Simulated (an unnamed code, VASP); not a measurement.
# CaSe in two plane-wave programs, part 3 of 3

One calculation is typed for both programs; each brings its own data sets. How far apart do they land? The cell is taken from a series of runs on this material, whose earlier steps may have relaxed, scaled, displaced or heated it; both programs get it as it stands.

VASP 6.6.1 and the unnamed code.

So far: Starting point; the unnamed code: zone-centre phonons, PBEsol; VASP: zone-centre phonons, PBEsol.

## (3) VASP: zone-centre phonons, PBEsol (continued)

Level of this step: PBEsol; plane waves and PAW (Ca_sv, Se) (VASP).

Numbers of over 12 decimals in the logs are rounded to 6 here.

OUTCAR, selected parts (step 3):

```text
ion  position               nearest neighbor table
   1  0.000  0.000  0.223-   3 2.88   3 2.88   3 2.88   3 2.88   4 2.91
   2  0.500  0.500  0.314-   4 2.88   4 2.88   4 2.88   4 2.88   3 2.91
   3  0.500  0.500  0.216-   1 2.88   1 2.88   1 2.88   1 2.88   2 2.91
   4  0.000  0.000  0.321-   2 2.88   2 2.88   2 2.88   2 2.88   1 2.91

  LATTYP: Found a simple tetragonal cell.
 ALAT       =     4.0654380108
 C/A-ratio  =     7.3104080794

 Subroutine GETGRP returns: Found 16 space group operations
 (whereof  8 operations were pure point group operations)

The static configuration has the point symmetry C_4v.
 The point group associated with its full space group is D_4h.

 Found     15 irreducible k-points:

   k-points           NKPTS =     15   k-points in BZ     NKDIM =     15   number of bands    NBANDS=     22

   dimension x,y,z NGX =    30 NGY =   30 NGZ =  224
   dimension x,y,z NGXF=    60 NGYF=   60 NGZF=  448

   ENCUT  =  500.0 eV  36.75 Ry    6.06 a.u.   7.41  7.41 54.19*2*pi/ulx,y,z

   NELECT =      32.0000    total number of electrons

 k-points in reciprocal lattice and weights: Automatic mesh
   0.00000000  0.00000000  0.00000000       0.016
   0.12500000  0.00000000  0.00000000       0.062
   0.25000000  0.00000000  0.00000000       0.062
   0.37500000  0.00000000  0.00000000       0.062
   0.50000000  0.00000000  0.00000000       0.031
   0.12500000  0.12500000  0.00000000       0.062
   0.25000000  0.12500000  0.00000000       0.125
   0.37500000  0.12500000  0.00000000       0.125
   0.50000000  0.12500000  0.00000000       0.062
[...]
0.50000000  0.37500000  0.00000000       0.062
   0.50000000  0.50000000  0.00000000       0.016

 average (electrostatic) potential at core
       1 -51.6223       2 -51.6223       3 -59.5557       4 -59.5557

  Total        0.1583299      0.1583299      0.0620841      0.0000000      0.0000000      0.0000000
  in kB        0.5164282      0.5164282      0.2025012      0.0000000      0.0000000      0.0000000
  external PRESSURE =       0.4117859 kB  Pullay stress =       0.0000000 kB

  energy-cutoff  :      500.00
  volume of cell :      491.21
      direct lattice vectors                 reciprocal lattice vectors
     2.874698786  2.874698786  0.000000000     0.173931266  0.173931266  0.000000000
    -2.874698786  2.874698786  0.000000000    -0.173931266  0.173931266  0.000000000
     0.000000000  0.000000000 29.720010880     0.000000000  0.000000000  0.033647363

 POSITION                                       TOTAL-FORCE (eV/Angst)
 -----------------------------------------------------------------------------------
      0.00000      0.00000      6.62262        -0.000000     -0.000000     -0.013169
      0.00000      2.87470      9.33738         0.000000      0.000000      0.013169
      0.00000      2.87470      6.42624         0.000000      0.000000     -0.016653
      0.00000      0.00000      9.53376        -0.000000     -0.000000      0.016653
 -----------------------------------------------------------------------------------
    total drift:                               -0.000000      0.000000      0.000024

 MACROSCOPIC STATIC DIELECTRIC TENSOR (including local field effects in DFT)
 ------------------------------------------------------
           2.051446     0.000000     0.000000
           0.000000     2.051446     0.000000
          -0.000000    -0.000000     1.221791
 ------------------------------------------------------

 PIEZOELECTRIC TENSOR (including local field effects)  for field in x, y, z        (C/m^2)
          XX          YY          ZZ          XY          YZ          ZX
  --------------------------------------------------------------------------------
  x     0.00000     0.00000     0.00000     0.00000     0.00000     0.00000
  y     0.00000     0.00000     0.00000     0.00000     0.00000     0.00000
  z    -0.00000    -0.00000     0.00000     0.00000     0.00000     0.00000

 BORN EFFECTIVE CHARGES (including local field effects) (in |e|, cummulative output)
 ---------------------------------------------------------------------------------
 ion    1
    1     2.53285     0.00000     0.00000
    2     0.00000     2.53285    -0.00000
    3     0.00000     0.00000     0.43260
 ion    2
    1     2.53285     0.00000     0.00000
    2     0.00000     2.53285    -0.00000
    3     0.00000     0.00000     0.43260
 ion    3
    1    -2.53285     0.00000    -0.00000
    2     0.00000    -2.53285    -0.00000
    3    -0.00000    -0.00000    -0.43260
 ion    4
    1    -2.53285     0.00000     0.00000
    2     0.00000    -2.53285     0.00000
    3     0.00000     0.00000    -0.43260

 Eigenvectors and eigenvalues of the dynamical matrix
 ----------------------------------------------------

   1 f  =    6.234089 THz    39.169935 2PiTHz  207.946820 cm-1    25.782108 meV
             X         Y         Z           dx          dy          dz
      0.000000  0.000000  6.622619    -0.167162   -0.572866    0.000000
      0.000000  2.874699  9.337381     0.167162    0.572866    0.000000
      0.000000  2.874699  6.426243     0.106253    0.364131   -0.000000
      0.000000  0.000000  9.533757    -0.106253   -0.364131   -0.000000

   2 f  =    6.234089 THz    39.169935 2PiTHz  207.946820 cm-1    25.782108 meV
             X         Y         Z           dx          dy          dz
      0.000000  0.000000  6.622619     0.572866   -0.167162    0.000000
      0.000000  2.874699  9.337381    -0.572866    0.167162    0.000000
      0.000000  2.874699  6.426243    -0.364131    0.106253   -0.000000
      0.000000  0.000000  9.533757     0.364131   -0.106253   -0.000000

   3 f  =    6.187311 THz    38.876024 2PiTHz  206.386493 cm-1    25.588652 meV
             X         Y         Z           dx          dy          dz
      0.000000  0.000000  6.622619    -0.000000    0.000000    0.575812
      0.000000  2.874699  9.337381     0.000000   -0.000000    0.575812
      0.000000  2.874699  6.426243     0.000000   -0.000000   -0.410415
      0.000000  0.000000  9.533757    -0.000000    0.000000   -0.410415

   4 f  =    6.114256 THz    38.417006 2PiTHz  203.949641 cm-1    25.286521 meV
             X         Y         Z           dx          dy          dz
      0.000000  0.000000  6.622619    -0.198994    0.541555   -0.000000
      0.000000  2.874699  9.337381    -0.198994    0.541555   -0.000000
      0.000000  2.874699  6.426243     0.140997   -0.383718    0.000000
      0.000000  0.000000  9.533757     0.140997   -0.383718    0.000000

   5 f  =    6.114256 THz    38.417006 2PiTHz  203.949641 cm-1    25.286521 meV
             X         Y         Z           dx          dy          dz
      0.000000  0.000000  6.622619    -0.541555   -0.198994   -0.000000
      0.000000  2.874699  9.337381    -0.541555   -0.198994    0.000000
      0.000000  2.874699  6.426243     0.383718    0.140997    0.000000
      0.000000  0.000000  9.533757     0.383718    0.140997    0.000000

   6 f  =    5.098393 THz    32.034150 2PiTHz  170.064094 cm-1    21.085251 meV
             X         Y         Z           dx          dy          dz
      0.000000  0.000000  6.622619     0.000000   -0.000000   -0.689566
      0.000000  2.874699  9.337381     0.000000   -0.000000    0.689566
      0.000000  2.874699  6.426243    -0.000000    0.000000   -0.156519
      0.000000  0.000000  9.533757     0.000000    0.000000    0.156519

   7 f  =    3.307347 THz    20.780672 2PiTHz  110.321211 cm-1    13.678081 meV
             X         Y         Z           dx          dy          dz
      0.000000  0.000000  6.622619     0.000000    0.000000    0.156519
      0.000000  2.874699  9.337381    -0.000000   -0.000000   -0.156519
      0.000000  2.874699  6.426243     0.000000    0.000000   -0.689566
      0.000000  0.000000  9.533757    -0.000000   -0.000000    0.689566

   8 f  =    2.141287 THz    13.454103 2PiTHz   71.425647 cm-1     8.855648 meV
             X         Y         Z           dx          dy          dz
      0.000000  0.000000  6.622619     0.153804    0.346735   -0.000000
      0.000000  2.874699  9.337381    -0.153804   -0.346735    0.000000
      0.000000  2.874699  6.426243     0.241971    0.545499    0.000000
      0.000000  0.000000  9.533757    -0.241971   -0.545499   -0.000000

   9 f  =    2.141287 THz    13.454103 2PiTHz   71.425647 cm-1     8.855648 meV
             X         Y         Z           dx          dy          dz
      0.000000  0.000000  6.622619     0.346735   -0.153804   -0.000000
      0.000000  2.874699  9.337381    -0.346735    0.153804   -0.000000
      0.000000  2.874699  6.426243     0.545499   -0.241971   -0.000000
      0.000000  0.000000  9.533757    -0.545499    0.241971   -0.000000

  10 f/i=    0.001298 THz     0.008159 2PiTHz    0.043313 cm-1     0.005370 meV
             X         Y         Z           dx          dy          dz
      0.000000  0.000000  6.622619     0.000000   -0.000000    0.410415
      0.000000  2.874699  9.337381     0.000000   -0.000000    0.410415
      0.000000  2.874699  6.426243     0.000000   -0.000000    0.575812
      0.000000  0.000000  9.533757     0.000000   -0.000000    0.575812

  11 f/i=    0.015818 THz     0.099390 2PiTHz    0.527648 cm-1     0.065420 meV
             X         Y         Z           dx          dy          dz
      0.000000  0.000000  6.622619     0.219002   -0.345193   -0.000000
      0.000000  2.874699  9.337381     0.219002   -0.345193   -0.000000
      0.000000  2.874699  6.426243     0.309085   -0.487183   -0.000000
      0.000000  0.000000  9.533757     0.309085   -0.487183   -0.000000

  12 f/i=    0.015818 THz     0.099390 2PiTHz    0.527648 cm-1     0.065420 meV
             X         Y         Z           dx          dy          dz
      0.000000  0.000000  6.622619     0.345193    0.219002    0.000000
      0.000000  2.874699  9.337381     0.345193    0.219002    0.000000
      0.000000  2.874699  6.426243     0.487183    0.309085    0.000000
      0.000000  0.000000  9.533757     0.487183    0.309085    0.000000

 MACROSCOPIC STATIC DIELECTRIC TENSOR IONIC CONTRIBUTION
 ------------------------------------------------------
           1.164424    -0.000000    -0.000000
          -0.000000     1.164424    -0.000000
          -0.000000    -0.000000     0.033107
 ------------------------------------------------------

 ELASTIC MODULI CONTR FROM IONIC RELAXATION (kBar)
 Direction    XX          YY          ZZ          XY          YZ          ZX
 --------------------------------------------------------------------------------
 XX          -5.2949     -5.2949    -25.5069      0.0000      0.0000     -0.0000
 YY          -5.2949     -5.2949    -25.5069      0.0000      0.0000     -0.0000
 ZZ         -25.5069    -25.5069   -129.8582      0.0000      0.0000     -0.0000
 XY           0.0000      0.0000      0.0000      0.0000      0.0000      0.0000
 YZ           0.0000      0.0000      0.0000      0.0000    -30.9564     -0.0000
 ZX          -0.0000     -0.0000     -0.0000      0.0000     -0.0000    -29.0585
 --------------------------------------------------------------------------------

 PIEZOELECTRIC TENSOR IONIC CONTR  for field in x, y, z        (C/m^2)
          XX          YY          ZZ          XY          YZ          ZX
  --------------------------------------------------------------------------------
  x     0.00000     0.00000    -0.00000     0.00000    -0.00000     0.00000
  y    -0.00000    -0.00000    -0.00000     0.00000     0.00000     0.00000
  z    -0.00000    -0.00000    -0.00000     0.00000    -0.00000    -0.00000
```

The dielectric response converges more slowly with the mesh than energies do, so tensor and charges may still move on a finer one.

## (4) Differences

Known differences besides the potentials themselves: fixed occupations in the unnamed code, narrow Gaussian smearing in VASP; the unnamed code cuts the interaction across the vacuum, VASP repeats the sheet without a dipole correction; VASP's response is taken on the typed mesh, the unnamed code refines its own for the field response alone; the data sets hold 52 valence electrons in the unnamed code (on its PAW soft_1 files) and 32 in VASP; the cutoff is 420 eV in the unnamed code and 500 eV in VASP; the unnamed code makes its cores anew for this functional, VASP keeps those of its PBE data sets. Total energies have different zeros and are not compared.

Zone-centre modes by rising frequency (cm⁻¹; imaginary ones negative):

| program | modes |
| --- | --- |
| unnamed code | 0.0, 0.0, 0.0, 71.3, 71.3, 110.5, 169.2, 201.3, 201.3, 205.2, 205.2, 209.2 |
| VASP | -0.5, -0.5, 0.0, 71.4, 71.4, 110.3, 170.1, 203.9, 203.9, 206.4, 207.9, 207.9 |

Not compared: the dielectric constant (it scales with the vacuum, whose height the programs need not share). The two lists differ in the order or number of single and degenerate modes, so they aren't paired one by one; the r.m.s. figure in the results sets the two lists side by side in order. Where the cell holds vacuum, a pressure given here is an average over it and none of the material.

## (5) What came out

| Item | Value |
| --- | --- |
| r.m.s. difference of the optical zone-centre modes, each program's sorted by frequency (zone-centre phonons, PBEsol) | 1.7 cm⁻¹ |

What this shows: The r.m.s. difference of the optical zone-centre modes, each program's sorted by frequency is 1.7 cm⁻¹ (zone-centre phonons, PBEsol). The data sets hold unlike numbers of valence electrons (52 in the unnamed code and 32 in VASP), so part of the differences may come from the potentials. Such differences can come from data sets, numerical settings and the points named under the comparisons, not from the functional's error against experiment.

Wall times of the underlying runs (PBEsol, CaSe, 4 atoms, k-mesh 8×8×1), on shared hosts:

| program | run | cutoff | hardware | wall time |
| --- | --- | --- | --- | --- |
| VASP | DFPT phonons and dielectric response | 500 eV | 2 MPI ranks of Intel Xeon 6975P-C (Granite Rapids) | not given |
| unnamed code | DFPT phonons | 420 eV | 4 threads of Arm Neoverse V2 | 2.3 min |

[Lines on the potential files, build, host, timing and source positions are cut from VASP's logs without a mark.]

[Logs are printed without paths, hosts, clocks, repeated set-up lines and the standing remarks that a program may print on its own settings, such as how far it seeks lower states.]

[Hosts, paths, dates, database ids (printed as entryN), source tags and the programs' standing remarks are cut or masked in the printed files.]

[VASP runs that did not converge can be left out without a line of their own.]
